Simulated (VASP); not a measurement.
# K: which input changes matter

Aim: change the input of a sound run on K piece by piece and see what each change does. All runs use PBE. The start is a cell from a database of measured crystal structures.

Main program and level: VASP 6.6.1; PBE; plane waves and PAW (K_sv).

The database entry behind the starting cell lists a temperature near 5 K, so it need not match the best structure at ambient conditions.

## Step 1: Set-up

Symmetry: Im-3m, No. 229, cubic system. The conventional cell has a = 5.225 Å, b = 5.225 Å, c = 5.225 Å, α = 90.00°, β = 90.00°, γ = 90.00°. Nearest to K lie 8 K at 4.52 Å.

## Step 2: Reference run

A single point gives energy, forces and stress at these settings. PBE, the usual starting point, adds the gradient of the density.

File INCAR:

```
SYSTEM = K
PREC = Accurate
ENCUT = 400
EDIFF = 1E-06
NELM = 100
ISMEAR = -1
SIGMA = 0.05
LREAL = .FALSE.
ALGO = Normal
GGA = PE
NBANDS = 10
LORBIT = 11
LWAVE = .FALSE.
LCHARG = .FALSE.
KPAR = 2
ISIF = 2
```

File POSCAR:

```
K
1.0
   -2.6125000000      2.6125000000      2.6125000000
    2.6125000000     -2.6125000000      2.6125000000
    2.6125000000      2.6125000000     -2.6125000000
K
1
Direct
    0.0000000000      0.0000000000      0.0000000000
```

File KPOINTS:

```
Automatic mesh
0
Gamma
6 6 6
0 0 0
```

Potentials, in the order of the species: K_sv (PBE family, release 64).

Run with:

```
mpirun -np 2 vasp_std
```

The log of the run:

```text
[banner, memory and clock lines left out]
running    2 mpi-ranks, on    1 nodes
 distrk:  each k-point on    1 cores,    2 groups
 distr:  one band on    1 cores,    1 groups

 POSCAR found type information on POSCAR K
 POSCAR found :  1 types and       1 ions
 LDA part: xc-table for (Slater+PW92), standard interpolation
 POSCAR, INCAR and KPOINTS ok, starting setup
 FFT: planning ... GRIDC
 FFT: planning ... GRID_SOFT
 FFT: planning ... GRID
 WAVECAR not read
 entering main loop
       N       E                     dE             d eps       ncg     rms          rms(c)
DAV:   1     0.369162132647E+02    0.36916E+02   -0.33129E+03   320   0.568E+02
DAV:   2     0.246749348199E-01   -0.36892E+02   -0.36478E+02   344   0.179E+02
DAV:   3    -0.102246158305E+01   -0.10471E+01   -0.10457E+01   506   0.235E+01
DAV:   4    -0.103341744189E+01   -0.10956E-01   -0.10953E-01   404   0.266E+00
DAV:   5    -0.103377789420E+01   -0.36045E-03   -0.36040E-03   508   0.269E-01    0.213E+00
DAV:   6    -0.103375610893E+01    0.21785E-04   -0.13304E-03   494   0.229E-01    0.132E+00
DAV:   7    -0.103405302880E+01   -0.29692E-03   -0.28425E-03   476   0.321E-01    0.575E-02
DAV:   8    -0.103411010713E+01   -0.57078E-04   -0.16627E-04   436   0.144E-01    0.170E-02
DAV:   9    -0.103411896967E+01   -0.88625E-05   -0.13438E-05   430   0.239E-02    0.368E-03
DAV:  10    -0.103411942235E+01   -0.45268E-06   -0.13519E-06   420   0.755E-03
   1 F= -.10341194E+01 E0= -.10264072E+01  d E =-.154245E-01
```

The job ended after 4.6 s (2 MPI ranks of Intel Xeon Platinum 8259CL at 2.50GHz (Skylake/Cascade Lake), shared host; peak memory 0.29 GiB; 6.7 s of CPU time).

Lines that name or quote the potential files are left out of all logs, and their timing lines are given in words.

OUTCAR, selected parts (step 2):

```text
ion  position               nearest neighbor table
   1  0.000  0.000  0.000-

  LATTYP: Found a body centered cubic cell.
 ALAT       =     5.2250000000

 Subroutine GETGRP returns: Found 48 space group operations
 (whereof 48 operations were pure point group operations)

The static configuration has the point symmetry O_h .

 Found     16 irreducible k-points:

   k-points           NKPTS =     16   k-points in BZ     NKDIM =     16   number of bands    NBANDS=     10

   dimension x,y,z NGX =    30 NGY =   30 NGZ =   30
   dimension x,y,z NGXF=    60 NGYF=   60 NGZF=   60

   ENCUT  =  400.0 eV  29.40 Ry    5.42 a.u.   7.38  7.38  7.38*2*pi/ulx,y,z

   NELECT =       9.0000    total number of electrons

 k-points in reciprocal lattice and weights: Automatic mesh
   0.00000000  0.00000000  0.00000000       0.005
   0.16666667  0.00000000  0.00000000       0.056
   0.33333333  0.00000000  0.00000000       0.056
   0.50000000  0.00000000  0.00000000       0.028
   0.16666667  0.16666667  0.00000000       0.111
   0.33333333  0.16666667  0.00000000       0.222
   0.33333333  0.33333333  0.00000000       0.037
   0.16666667  0.16666667  0.16666667       0.037
   0.33333333  0.16666667  0.16666667       0.056
[...]
0.50000000  0.50000000  0.33333333       0.056
   0.50000000  0.50000000  0.50000000       0.005

 average (electrostatic) potential at core
       1 -39.4565

 E-fermi :  -0.0295

 k-point     1 :       0.0000    0.0000    0.0000
  band No.  band energies     occupation
      1     -32.1641      2.00000
      2     -15.6110      2.00000
      3     -15.6110      2.00000
      4     -15.6110      2.00000
      5      -2.2510      2.00000
      6       4.2738      0.00000
      7       4.2738      0.00000
      8       4.2738      0.00000
      9       5.2031      0.00000
     10       5.2031      0.00000

 k-point     2 :       0.1667    0.0000    0.0000
  band No.  band energies     occupation
      1     -32.1629      2.00000
      2     -15.6301      2.00000
      3     -15.6173      2.00000
      4     -15.6110      2.00000
      5      -1.9007      2.00000
      6       3.6381      0.00000
      7       3.8888      0.00000
      8       4.5578      0.00000
      9       4.9538      0.00000
     10       5.1451      0.00000

 k-point     3 :       0.3333    0.0000    0.0000
  band No.  band energies     occupation
      1     -32.1606      2.00000
      2     -15.6677      2.00000
      3     -15.6300      2.00000
      4     -15.6109      2.00000
      5      -0.9154      2.00000
      6       2.1235      0.00000
      7       3.3405      0.00000
      8       5.0498      0.00000
      9       5.2681      0.00000
     10       5.3765      0.00000

  Total        0.0677079      0.0677079      0.0677079      0.0000000      0.0000000     -0.0000000
  in kB        1.5209717      1.5209717      1.5209717      0.0000000      0.0000000     -0.0000000
  external PRESSURE =       1.5209717 kB  Pullay stress =       0.0000000 kB

  energy-cutoff  :      400.00
  volume of cell :       71.32
      direct lattice vectors                 reciprocal lattice vectors
    -2.612500000  2.612500000  2.612500000     0.000000000  0.191387560  0.191387560
     2.612500000 -2.612500000  2.612500000     0.191387560  0.000000000  0.191387560
     2.612500000  2.612500000 -2.612500000     0.191387560  0.191387560  0.000000000

 POSITION                                       TOTAL-FORCE (eV/Angst)
 -----------------------------------------------------------------------------------
      0.00000      0.00000      0.00000        -0.000000      0.000000      0.000000
 -----------------------------------------------------------------------------------
    total drift:                               -0.000000     -0.000000      0.000000

  FREE ENERGIE OF THE ION-ELECTRON SYSTEM (eV)
  ---------------------------------------------------
  free  energy   TOTEN  =        -1.0341194223 eV

  energy  without entropy=       -1.0186948932  energy(sigma->0) =       -1.02640716

 total charge
# of ion       s       p       d       tot
------------------------------------------
    1        1.981   5.552   0.006   7.539

[... 3 further parts left out ...]
```

This run has no spin polarisation. Its electron count is odd, so without a moment it is a metal by construction. The k-mesh is coarse for a metal.

Numbers from this step:

- SCF cycles: 10
- electrons: 9
- bands: 10
- irreducible k-points: 16
- symmetry operations: 48
- free energy (TOTEN): -1.034 eV
- energy at zero smearing: -1.026 eV
- Fermi energy: -0.0295 eV
- pressure: 0.1521 GPa
- metallic: yes

The pressure is 0.15 GPa and the largest force 0.000 eV/Å.

## Step 3: A single point (PBE), changed input

A single point gives energy, forces and stress at these settings. Some settings are moved from the usual, to see what they do.

INCAR, as its differences from that of step 2:

```diff
@@ -5,4 +5,4 @@
 NELM = 100
-ISMEAR = -1
-SIGMA = 0.05
+ISMEAR = -5
+SIGMA = 0.2
 LREAL = .FALSE.
```

POSCAR is that of step 2.

KPOINTS is that of step 2.

Run with:

```
mpirun -np 2 vasp_std
```

The log of the run:

```text
[... set-up lines as in an earlier step ...]
 entering main loop
       N       E                     dE             d eps       ncg     rms          rms(c)
DAV:   1     0.368798070079E+02    0.36880E+02   -0.33129E+03   320   0.568E+02
DAV:   2    -0.515441593052E-05   -0.36880E+02   -0.36483E+02   344   0.179E+02
DAV:   3    -0.104436379520E+01   -0.10444E+01   -0.10435E+01   506   0.235E+01
DAV:   4    -0.105528912477E+01   -0.10925E-01   -0.10916E-01   404   0.266E+00
DAV:   5    -0.105564936016E+01   -0.36024E-03   -0.35901E-03   508   0.268E-01    0.205E+00
DAV:   6    -0.105555754751E+01    0.91813E-04   -0.13547E-03   494   0.232E-01    0.128E+00
DAV:   7    -0.105582986377E+01   -0.27232E-03   -0.28728E-03   476   0.322E-01    0.584E-02
DAV:   8    -0.105588300051E+01   -0.53137E-04   -0.17328E-04   444   0.147E-01    0.173E-02
DAV:   9    -0.105589336823E+01   -0.10368E-04   -0.14186E-05   422   0.245E-02    0.329E-03
DAV:  10    -0.105589411598E+01   -0.74775E-06   -0.11787E-06   426   0.712E-03
   1 F= -.10558941E+01 E0= -.10558941E+01  d E =0.000000E+00
 -----------------------------------------------------------------------------
|                                                                             |
|           W    W    AA    RRRRR   N    N  II  N    N   GGGG   !!!           |
|           W    W   A  A   R    R  NN   N  II  NN   N  G    G  !!!           |
|           W    W  A    A  R    R  N N  N  II  N N  N  G       !!!           |
|           W WW W  AAAAAA  RRRRR   N  N N  II  N  N N  G  GGG   !            |
|           WW  WW  A    A  R   R   N   NN  II  N   NN  G    G                |
|           W    W  A    A  R    R  N    N  II  N    N   GGGG   !!!           |
|                                                                             |
|     Tetrahedron method does not include variations of the Fermi             |
|     occupations, so forces and stress will be inaccurate. We suggest        |
|     using a different smearing scheme ISMEAR = 1 or 2 for metals in         |
|     relaxations.                                                            |
|                                                                             |
 -----------------------------------------------------------------------------
```

It took 4.6 s on 2 MPI ranks; peak memory 0.29 GiB; 6.5 s of CPU time.

From OUTCAR (step 3):

```text
The static configuration has the point symmetry O_h .

 Found     16 irreducible k-points:

   NELECT =       9.0000    total number of electrons

 E-fermi :   0.0011

 k-point     1 :       0.0000    0.0000    0.0000
  band No.  band energies     occupation
      1     -32.1652      2.00000
      2     -15.6120      2.00000
      3     -15.6120      2.00000
      4     -15.6120      2.00000
      5      -2.2510      2.00000
      6       4.2731      0.00000
      7       4.2731      0.00000
      8       4.2731      0.00000
      9       5.2025      0.00000
     10       5.2025      0.00000

 k-point     2 :       0.1667    0.0000    0.0000
  band No.  band energies     occupation
      1     -32.1641      2.00000
      2     -15.6311      2.00000
      3     -15.6183      2.00000
      4     -15.6120      2.00000
      5      -1.9007      2.00000
      6       3.6378      0.00000
      7       3.8882      0.00000
      8       4.5571      0.00000
      9       4.9532      0.00000
     10       5.1446      0.00000

  Total        0.0531498      0.0531498      0.0531498      0.0000000     -0.0000000      0.0000000
  in kB        1.1939421      1.1939421      1.1939421      0.0000000     -0.0000000      0.0000000
  external PRESSURE =       1.1939421 kB  Pullay stress =       0.0000000 kB

 POSITION                                       TOTAL-FORCE (eV/Angst)
 -----------------------------------------------------------------------------------
      0.00000      0.00000      0.00000        -0.000000      0.000000     -0.000000
 -----------------------------------------------------------------------------------
    total drift:                               -0.000000     -0.000000      0.000000

  FREE ENERGIE OF THE ION-ELECTRON SYSTEM (eV)
  ---------------------------------------------------
  free  energy   TOTEN  =        -1.0558941160 eV

  energy  without entropy=       -1.0558941160  energy(sigma->0) =       -1.05589412

 total charge
# of ion       s       p       d       tot
------------------------------------------
    1        1.982   5.552   0.005   7.538

[... 8 parts as in an earlier step ...]

[... 5 further parts left out ...]
```

With tetrahedra SIGMA is not used. With tetrahedra the forces and stress of a metal are not exact derivatives of the energy.

This step gave:

```yaml
free_energy_toten: -1.056 eV
fermi_energy: 0.0011 eV
pressure: 0.1194 GPa
```

Against the reference run the energy at zero smearing moves by -29.49 meV an atom and the pressure by -0.03 GPa.

## Step 4: Self-consistent run (PBE), changed input

This run is made with a changed input; what comes of it follows.

INCAR, as its differences from that of step 3:

```diff
@@ -4,5 +4,5 @@
 EDIFF = 1E-06
-NELM = 100
+NELM = 54
 ISMEAR = -5
-SIGMA = 0.2
+SIGMA = 0.05
 LREAL = .FALSE.
```

POSCAR is that of step 3.

File KPOINTS:

```
Automatic mesh
0
Gamma
2 1 1
0 0 0
```

Run with:

```
mpirun -np 2 vasp_std
```

The log of the run:

```text
[banner, memory and clock lines left out]
running    2 mpi-ranks, on    1 nodes
[...]
LDA part: xc-table for (Slater+PW92), standard interpolation
|                                                                             |
|           W    W    AA    RRRRR   N    N  II  N    N   GGGG   !!!           |
|           W    W   A  A   R    R  NN   N  II  NN   N  G    G  !!!           |
|           W    W  A    A  R    R  N N  N  II  N N  N  G       !!!           |
|           W WW W  AAAAAA  RRRRR   N  N N  II  N  N N  G  GGG   !            |
|           WW  WW  A    A  R   R   N   NN  II  N   NN  G    G                |
|           W    W  A    A  R    R  N    N  II  N    N   GGGG   !!!           |
|                                                                             |
|     Your reciprocal lattice and k-lattice belong to different lattice       |
|     classes:                                                                |
|                                                                             |
|        The reciprocal lattice is face-centered cubic,                       |
|        whereas your k-lattice is base centered orthorhombic.                |
|                                                                             |
|     Results are often still useful ...                                      |
|                                                                             |

|                                                                             |
|     EEEEEEE  RRRRRR   RRRRRR   OOOOOOO  RRRRRR      ###     ###     ###     |
|     E        R     R  R     R  O     O  R     R     ###     ###     ###     |
|     E        R     R  R     R  O     O  R     R     ###     ###     ###     |
|     EEEEE    RRRRRR   RRRRRR   O     O  RRRRRR       #       #       #      |
|     E        R   R    R   R    O     O  R   R                               |
|     E        R    R   R    R   O     O  R    R      ###     ###     ###     |
|     EEEEEEE  R     R  R     R  OOOOOOO  R     R     ###     ###     ###     |
|                                                                             |
|     IBZKPT: tetrahedron method fails for NKPT<4. NKPT = 2                   |
|                                                                             |
|       ---->  I REFUSE TO CONTINUE WITH THIS SICK JOB ... BYE!!! <----       |
|                                                                             |

1
1
```

It took 3.2 s on 2 MPI ranks.

The input was rejected at the start.

VASP's message: “IBZKPT: tetrahedron method fails for NKPT<4. NKPT = 2”. No number of this run is used.

The fault in the input: tetrahedra on too few k points (ISMEAR = -5 and k-mesh = [2, 1, 1]). Use more k-points.

## Step 5: Self-consistent run (PBE), changed input, try 2

A single point gives energy, forces and stress at these settings. Some settings are moved from the usual, to see what they do.

INCAR, as its differences from that of step 4:

```diff
@@ -3,5 +3,5 @@
 ENCUT = 400
-EDIFF = 1E-06
-NELM = 54
-ISMEAR = -5
+EDIFF = 1E-08
+NELM = 100
+ISMEAR = -1
 SIGMA = 0.05
@@ -16 +16,3 @@
 ISIF = 2
+NELECT = 8.98
+ISYM = 3
```

POSCAR is that of step 4.

File KPOINTS:

```
Automatic mesh
0
Gamma
6 6 6
0 0 0
```

Run with:

```
mpirun -np 2 vasp_std
```

The log of the run:

```text
[... set-up lines as in an earlier step ...]
 entering main loop
       N       E                     dE             d eps       ncg     rms          rms(c)
DAV:   1     0.368791075330E+02    0.36879E+02   -0.33092E+03   320   0.568E+02
DAV:   2     0.206741149221E-01   -0.36858E+02   -0.36452E+02   344   0.178E+02
DAV:   3    -0.102283933038E+01   -0.10435E+01   -0.10420E+01   506   0.234E+01
DAV:   4    -0.103375636776E+01   -0.10917E-01   -0.10915E-01   404   0.265E+00
DAV:   5    -0.103411632454E+01   -0.35996E-03   -0.35990E-03   508   0.268E-01 -----------------------------------------------------------------------------
|                     _     ____    _    _    _____     _                     |
|                    | |   |  _ \  | |  | |  / ____|   | |                    |
|                    | |   | |_) | | |  | | | |  __    | |                    |
|                    |_|   |  _ <  | |  | | | | |_ |   |_|                    |
|                     _    | |_) | | |__| | | |__| |    _                     |
|                    (_)   |____/   \____/   \_____|   (_)                    |
|                                                                             |
|                                                                             |
|     internal error in CHECK_FULL_KPOINTS: KPOINTS_FULL not properly         |
|     initialised                                                             |
|                                                                             |
|     If you are not a developer, you should not encounter this problem.      |
|     Please submit a bug report.                                             |
|                                                                             |
 -----------------------------------------------------------------------------

 -----------------------------------------------------------------------------
|                     _     ____    _    _    _____     _                     |
|                    | |   |  _ \  | |  | |  / ____|   | |                    |
|                    | |   | |_) | | |  | | | |  __    | |                    |
|                    |_|   |  _ <  | |  | | | | |_ |   |_|                    |
|                     _    | |_) | | |__| | | |__| |    _                     |
|                    (_)   |____/   \____/   \_____|   (_)                    |
|                                                                             |
|                                                                             |
|     internal error in CHECK_FULL_KPOINTS: KPOINTS_FULL not properly         |
|     initialised                                                             |
|                                                                             |
|     If you are not a developer, you should not encounter this problem.      |
|     Please submit a bug report.                                             |
|                                                                             |
 -----------------------------------------------------------------------------

1
1
```

Wall time 4.2 s (2 MPI ranks).

The run ended with an error.

VASP's message: “internal error in CHECK_FULL_KPOINTS: KPOINTS_FULL not properly initialised”. No number of this run is used.

ISYM = 3 is meant for hybrids and fails here together with this job; the default ISYM avoids it.

NELECT differs from the neutral count, so the cell is charged against a uniform background: another system, not a numerical setting.

(Part 1 of 2 ends here.)

[Lines on the potential files, build, host, timing and source positions are cut from VASP's logs without a mark.]

[Logs are printed without paths, hosts, clocks, repeated set-up lines and the standing remarks that a program may print on its own settings, such as how far it seeks lower states.]

[Hosts, paths, dates, database ids (printed as entryN), source tags and the programs' standing remarks are cut or masked in the printed files.]

[A measured line is paired with the nearest computed mode of its activity, which favours agreement.]

[In band tables of VASP the shares of atoms and orbitals are scaled to a sum of 1 inside the atoms' spheres.]
